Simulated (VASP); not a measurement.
# B2P3 in VASP: notebook, part 2 of 2

VASP 6.6.1.

**5. Single point, PBE**

Input file INCAR:

```
SYSTEM = B2P3
PREC = Accurate
ENCUT = 520
EDIFF = 1E-7
ISMEAR = -1
SIGMA = 0.1379
LREAL = Auto
LASPH = .TRUE.
NELM = 80
ALGO = Normal
ISIF = 2
LWAVE = .FALSE.
LCHARG = .FALSE.
GGA = PE
ISYM = 0
NBANDS = 70
```

Input file KPOINTS:

```
Automatic mesh
0
Gamma
  1 1 1
  0.25 0.25 0.25
```

Input file POSCAR:

```
B2P3
1.0
    7.0141520000      0.0701380000     -0.0048670000
    0.0701380000      7.2226980000      0.0539610000
   -0.0048670000      0.0539610000      7.2453270000
P B
15 10
Direct
    0.3170751717      0.7709887506      0.6519537187
    0.6340683026     -0.0259142673      0.8867634781
    0.6099954824      0.3178109093      0.2399124917
    0.0844967058      0.0453229762      0.8320527938
    0.5947306890     -0.0009345624      0.3842004625
    0.8259444721      0.8648872133      0.1837949747
    0.8961339795      0.2610944130      0.9255362206
    0.5572411249      0.6929121491      0.4843688711
    0.0973554431      0.7053478913      0.4402231330
    1.0075823725      0.1874154478      0.4117234154
    0.3034388724      0.9442368226      0.1490149270
    0.1983520396      0.3514106005      0.1646993865
    0.8474476131      0.5601327915      0.6040608246
    0.3292740868      0.1893619628      0.6969311966
    0.1987505765      0.4913876265      0.7615982759
    0.7325601845      1.1103527102      1.0919255443
    0.6735275552      0.5434892856      0.8284158649
    0.7529226942      0.2820970334      0.4727642019
    0.4720778784      0.7340490159      1.0685688284
    0.0746304509     -0.0518452598      0.2952544238
    0.8422001724      0.6233872380      0.0006487477
    0.0139894483      0.4714990217      0.0129680176
    0.6008324298      0.5310951882      1.0336847218
    0.2559978803      0.1556815252      0.0131980532
    0.6943815178      0.3050504431      0.7162810910
```

Potentials or basis: VASP PAW PBE potentials, release 64 (P, B).

Command:

```console
cat potpaw_PBE.64/P/POTCAR potpaw_PBE.64/B/POTCAR > POTCAR
mpirun -np 1 vasp_std > vasp.out
```

OUTCAR:

```text
SYSTEM = B2P3
   PREC = Accurate
   ENCUT = 520
   EDIFF = 1E-7
   ISMEAR = -1
   LREAL = Auto
   LASPH = .TRUE.
   NELM = 80
   ISIF = 2
   GGA = PE
   ISYM = 0

 ion  position               nearest neighbor table
   1  0.317  0.771  0.652-   8 2.15   9 2.24  15 2.33   4 2.87
   2  0.634  0.974  0.887-  16 1.93  19 2.46   6 2.64   7 2.81  14 2.95
   3  0.610  0.318  0.240-  18 1.97  16 2.03  23 2.13   5 2.52  12 2.94
   4  0.084  0.045  0.832-  24 1.97   7 2.14  14 2.24  11 2.84   1 2.87
   5  0.595  0.999  0.384-   8 2.34   6 2.38  18 2.44  16 2.46   3 2.52  11 2.70
   6  0.826  0.865  0.184-  16 1.98  20 2.03  21 2.21   5 2.38   2 2.64   9 2.87
   7  0.896  0.261  0.926-  22 1.86  16 1.99  25 2.09   4 2.14   2 2.81  12 2.83
   8  0.557  0.693  0.484-   1 2.15   5 2.34  13 2.39
   9  0.097  0.705  0.440-  20 2.03   1 2.24  13 2.37  15 2.86   6 2.87
  10  0.008  0.187  0.412-  18 1.95  20 1.98  12 2.53
  11  0.303  0.944  0.149-  24 1.83  20 1.92  19 2.00   5 2.70   4 2.84
  12  0.198  0.351  0.165-  24 1.84  22 1.89  10 2.53   7 2.83   3 2.94
  13  0.847  0.560  0.604-  17 2.04  25 2.29  18 2.34   9 2.37   8 2.39  15 2.75
  14  0.329  0.189  0.697-   4 2.24  24 2.36  15 2.40   2 2.95
  15  0.199  0.491  0.762-  22 2.24   1 2.33  14 2.40  13 2.75   9 2.86
  16  0.733  0.110  0.092-   2 1.93   6 1.98   7 1.99   3 2.03   5 2.46
  17  0.674  0.543  0.828-  23 1.57  21 1.83  25 1.92  13 2.04
  18  0.753  0.282  0.473-  25 1.82  10 1.95   3 1.97  13 2.34   5 2.44
  19  0.472  0.734  0.069-  23 1.73  11 2.00   2 2.46
  20  0.075  0.948  0.295-  11 1.92  10 1.98   6 2.03   9 2.03
  21  0.842  0.623  0.001-  22 1.62  17 1.83  23 1.85   6 2.21
  22  0.014  0.471  0.013-  21 1.62   7 1.86  12 1.89  15 2.24
  23  0.601  0.531  0.034-  17 1.57  19 1.73  21 1.85   3 2.13
  24  0.256  0.156  0.013-  11 1.83  12 1.84   4 1.97  14 2.36
  25  0.694  0.305  0.716-  18 1.82  17 1.92   7 2.09  13 2.29

IMPORTANT INFORMATION: All symmetrisations will be switched off!
NOSYMM: (Re-)initialisation of all symmetry stuff for point group C_1.

----------------------------------------------------------------------------------------

                                     Primitive cell

  volume of cell :     367.0000
[... 139 lines left out ...]
   IVDW    =     0    specifies the selected vdW correction
   LEPSILON=     F    determine dielectric tensor
   LRPA    =     F    only Hartree local field effects (RPA)
 non-spin polarized calculation
  energy-cutoff  :      520.00
  volume of cell :      367.00
 maximum number of plane-waves:      9885
 NGX is ok and might be reduce to    54
   NGX = 27   NGY = 27   NGZ = 27

 number of electron     104.9999997 magnetization

 Free energy of the ion-electron system (eV)
  ---------------------------------------------------
  ext. energy  EPLUGINS =         0.00000000
  ---------------------------------------------------
  free energy    TOTEN  =      -134.49380769 eV

  energy without entropy =     -134.10962460  energy(sigma->0) =     -134.30171615

 E-fermi :   5.9790     XC(G=0): -10.1847

 val. band max:        5.9115860675   @ k =   0.2500   0.2500   0.2500
 cond. band min:       6.5386381487   @ k =   0.2500   0.2500   0.2500
 fundamental gap:      0.6270520812
 Fermi energy:         5.9789654294

 k-point     1 :       0.2500    0.2500    0.2500
  band No.  band energies     occupation
      1      -9.1366      2.00000
      2      -8.1399      2.00000
      3      -7.9099      2.00000
      4      -7.4174      2.00000
      5      -6.7565      2.00000
      6      -6.5609      2.00000
[... 56 lines left out ...]
     63       8.2662      0.00000
     64       8.4247      0.00000
 [bands above 64 left out]

------------------------ aborting loop because EDIFF is reached ----------------------------------------

  FORCE on cell =-STRESS in cart. coord.  units (eV):
  Direction    XX          YY          ZZ          XY          YZ          ZX
  --------------------------------------------------------------------------------------
  -------------------------------------------------------------------------------------
  Total       -6.0015549    -14.2555844     -2.4921526     -0.0393132     -9.6406835      2.7336527
  in kB      -26.2004247    -62.2342665    -10.8797566     -0.1716260    -42.0874269     11.9340508
  external PRESSURE =     -33.1048159 kB  Pullay stress =       0.0000000 kB

 VOLUME and BASIS-vectors are now :
 -----------------------------------------------------------------------------
  energy-cutoff  :      520.00
  volume of cell :      367.00
      direct lattice vectors                 reciprocal lattice vectors
     7.014152000  0.070138000 -0.004867000     0.142582836 -0.001385383  0.000106097
     0.070138000  7.222698000  0.053961000    -0.001385383  0.138473583 -0.001032240
    -0.004867000  0.053961000  7.245327000     0.000106097 -0.001032240  0.138027755

 POSITION                                       TOTAL-FORCE (eV/Angst)
 -----------------------------------------------------------------------------------
      2.27492      5.62604      4.76368        -0.817567     -0.856900      1.012958
      4.51146      7.12785      6.47437        -1.157343     -0.885769      0.449821
      4.29972      2.35118      1.75243         0.279044      0.590487     -2.136557
      0.59180      0.37818      6.03053         0.388516     -0.021934     -0.002591
      4.23973      7.27839      2.83467        -0.215304     -1.935637     -0.294287
      5.85307      6.31467      1.37430         0.167341      0.814339     -0.706531
[... 17 lines left out ...]
      1.80646      1.14311      0.10278         0.537583     -1.062321     -1.567194
      4.88841      2.29064      5.20277         0.910250      1.698074     -0.223554
 -----------------------------------------------------------------------------------
    total drift:                               -0.002026     -0.001784      0.010082

  FREE ENERGIE OF THE ION-ELECTRON SYSTEM (eV)
  ---------------------------------------------------
  free  energy   TOTEN  =      -134.4938076927 eV

  energy  without entropy=     -134.1096246003  energy(sigma->0) =     -134.30171615
```

stdout:

```text
POSCAR found type information on POSCAR P B
 POSCAR found :  2 types and      25 ions
 scaLAPACK will be used
 LDA part: xc-table for (Slater+PW92), standard interpolation
 POSCAR, INCAR and KPOINTS ok, starting setup
 FFT: planning ... GRIDC
 FFT: planning ... GRID_SOFT
 FFT: planning ... GRID
 WAVECAR not read
 entering main loop
```

Wall time 1.7 min (1 thread of Intel Xeon 8259CL, shared host); peak memory 0.41 GiB.

What came out:

* Free energy: -134.4938 eV
* Pressure: -3.3 GPa
* Largest force: 3.508 eV/Å
* Band gap on the k mesh: zero (an odd number of electrons rules out a gap without spin polarisation)

Forces in eV/Å, atoms in the order of the input:
```
P   -0.818 -0.857  1.013
P   -1.157 -0.886  0.450
P    0.279  0.590 -2.137
P    0.389 -0.022 -0.003
P   -0.215 -1.936 -0.294
P    0.167  0.814 -0.707
P   -1.928 -1.156 -1.131
P    0.675  0.075 -0.215
P    0.233  1.042  0.286
P    1.924 -0.056 -0.611
P    1.054 -1.971  0.676
P   -0.400  0.502  1.793
P   -0.317 -0.222  0.112
P    0.299  0.955  1.148
P   -1.385 -0.413  0.293
B    0.120  0.826 -0.963
B    1.100 -1.675 -2.330
B    0.194  0.649  1.011
B    0.336  1.235 -0.914
B   -0.912 -1.188  1.143
B   -1.669  1.299  1.156
B    1.806  0.537 -1.040
B   -1.222  1.219  3.054
B    0.538 -1.062 -1.567
B    0.910  1.698 -0.224
```

Stress tensor (GPa, compression positive):
```
-2.62 -0.02  1.19
-0.02 -6.22 -4.21
 1.19 -4.21 -1.09
```

Caveat: the k points lie up to 0.90 Å⁻¹ apart, too coarse for converged energies and pressures of a metal; the atoms stand as in a frame of molecular dynamics.

**6. Single point, PBE**

Input file INCAR:

```
PREC     = Accurate       # precision mode
ENCUT    = 520            # plane-wave cutoff, eV
EDIFF    = 1E-6           # SCF threshold, eV
ISMEAR   = -1             # smearing method
SIGMA    = 0.05           # smearing width, eV
LREAL    = Auto         
LASPH    = True           # aspherical terms in the spheres
NELM     = 60             # most SCF steps
ALGO     = Normal         # electronic algorithm
ISIF     = 2              # what is computed and relaxed
LWAVE    = False          # write WAVECAR
LCHARG   = False          # write CHGCAR
GGA      = PE             # functional
ISYM     = 0            
NBANDS   = 70             # bands
```

KPOINTS is that of step 5.

Input file POSCAR:

```
B2P3
1.0
    7.0141520000      0.0701380000     -0.0048670000
    0.0701380000      7.2226980000      0.0539610000
   -0.0048670000      0.0539610000      7.2453270000
P B
15 10
Direct
    0.3073512256      0.7576737533      0.6792553386
    0.5920571785      0.9403280939      0.8795509848
    0.6285146887      0.3490700923      0.2060076529
    0.0954850374      0.0301548581      0.8495105244
    0.5766038690      0.9453539665      0.3569792068
    0.8401802684      0.8973757150      0.1578483437
    0.8848447383      0.2675509029      0.8906875045
    0.5598507025      0.6822852469      0.4820315217
    0.1230687136      0.6887170458      0.4483048336
    0.0730666438      0.1779964021      0.3975462738
    0.3148387731      0.9205162914      0.1619440145
    0.2007634237      0.3430673748      0.1822948580
    0.8608724558      0.5654928554      0.5760829437
    0.3303153678      0.2098289938      0.7567666804
    0.1584121623      0.4923810822      0.7469919048
    0.7097677797      0.1346143300      0.0478059190
    0.6775157416      0.4913499405      0.8526188997
    0.8302293613      0.3270785321      0.4354981137
    0.4416206607      0.7322569993      0.0239329499
    0.0780209107      0.9337915842      0.3050751747
    0.8357048508      0.6420746931      0.0570547586
    0.0043582356      0.4876206608      0.0043281294
    0.5820287014      0.5602891127      0.0563669484
    0.2801470415      0.1536207191      0.0202551173
    0.7364736962      0.3471029650      0.6820540183
```

Potentials or basis: VASP PAW PBE potentials, release 64 (P, B).

Command:

```console
cat potpaw_PBE.64/P/POTCAR potpaw_PBE.64/B/POTCAR > POTCAR
mpirun -np 1 vasp_std > vasp.out
```

Run time: 1.7 min. Hardware: 1 thread of Intel Xeon 8259CL, shared host; peak memory 0.39 GiB.

Results (log left out):

```yaml
Free_energy: -137.7417 eV
Pressure: -1.9 GPa
Largest_force: 2.615 eV/Å
Band_gap_on_the_k_mesh: zero (an odd number of electrons rules out a gap without spin polarisation)
```

Forces on the atoms (eV/Å):
```
P    0.534 -0.174  0.797
P   -0.222  0.333  0.003
P    0.290 -1.375  1.413
P   -0.121  0.653 -0.097
P    0.841  1.186 -0.272
P   -0.360  0.544  0.561
P    0.049 -1.189  0.558
P   -0.238 -1.465  0.626
P   -0.469  1.264 -1.046
P   -0.891  1.357  1.137
P    0.136  0.224 -0.607
P   -0.455  0.924 -0.966
P    0.126  0.574 -0.944
P    0.666 -0.157  0.138
P   -0.262 -0.544  1.651
B    0.496 -0.719  0.081
B    0.054  0.006 -0.351
B   -1.133  0.190  0.954
B   -0.030  2.556 -0.496
B   -0.513 -1.308  0.104
B   -1.823 -0.148 -0.407
B    1.685 -1.265 -0.430
B    2.184 -0.454 -1.365
B   -0.386 -0.784 -0.556
B   -0.160 -0.228 -0.485
```

Stress tensor (GPa, compression positive):
```
-3.17  1.04 -0.21
 1.04 -2.35 -4.32
-0.21 -4.32 -0.13
```

Levels at points of the mesh, in eV from the Fermi level:
| k point | band 51 | band 52 | band 53 | band 54 | band 55 | band 56 |
| --- | --- | --- | --- | --- | --- | --- |
| (0.25, 0.25, 0.25) | -0.45 | -0.20 | 0.00 | 0.65 | 0.81 | 1.05 |

Caveat: the k points lie up to 0.90 Å⁻¹ apart, too coarse for converged energies and pressures of a metal; the atoms stand as in a frame of molecular dynamics.

**7. Summary**

| cell | smearing | gap on the mesh (eV) | pressure (GPa) | largest force (eV/Å) |
| --- | --- | --- | --- | --- |
| as given, atomic positions A | fermi-dirac 0.2482 eV | none | -2.2 | 3.25 |
| as given, atomic positions B | fermi-dirac 0.1379 eV | none | 3.2 | 4.24 |
| as given, atomic positions C | fermi-dirac 0.1379 eV | none | 0.1 | 3.59 |
| as given, atomic positions D | fermi-dirac 0.1379 eV | none | -3.3 | 3.51 |
| as given, atomic positions E | fermi-dirac 0.05 eV | none | -1.9 | 2.62 |

Alike in all rows: task single point; level PBE; potentials or basis VASP PAW PBE potentials, release 64 (P, B); no spin polarisation; k mesh 1 × 1 × 1, shifted; cutoff (eV) 520.

Caveats: all runs use coarse meshes; the atoms stand as in a frame of molecular dynamics.

Total energies depend on the potentials used, so only differences within one code and one set of settings carry meaning.
